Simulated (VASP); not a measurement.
# AuZn (CsCl type): computed properties

All values below come from PBE GGA, VASP's PBE PAW potentials (set 64) (plane waves; VASP).

For AuZn, the space group is Pm-3m (221), the cell comes out as a = b = c = 3.183 Å, α = β = γ = 90.00° and the volume per atom is 16.13 Å^3/atom. The band gap (over mesh and band path) comes out as none (metal, semimetal or under 0.01 eV). The band gap with spin-orbit coupling is none (metallic). The density comes out as 13.51 g/cm³. The optical Γ-point spectrum comes out as 130 (×3) cm⁻¹ and the C11 is 106 GPa. The C12 comes out as 127 GPa and the C44 is 38.3 GPa. With C11 below C12, these constants fail the Born criterion for a stable cubic crystal (tetragonal shear). The difference is small enough that mesh and smearing could change its sign, so it doesn't settle whether the structure is stable.

```yaml
crystal:
  lattice:
    - [3.18309, 0.00000, 0.00000]
    - [0.00000, 3.18309, 0.00000]
    - [0.00000, 0.00000, 3.18309]
  atoms:
    - { symbol: Zn, position: [0.50000, 0.50000, 0.50000] }
    - { symbol: Au, position: [0.00000, 0.00000, 0.00000] }
```

Finite-difference elastic constants of metals are sensitive to mesh and smearing; shear constants can be off by tens of GPa. Unless said otherwise, spin-orbit coupling is left out, though it shifts the bands of the heavy elements here.

The compound is AuZn in the CsCl type structure. It was relaxed first. Symmetry was kept, so distortions that lower it aren't found. The electron count is odd and the run is not spin-polarised, which forces a metal.
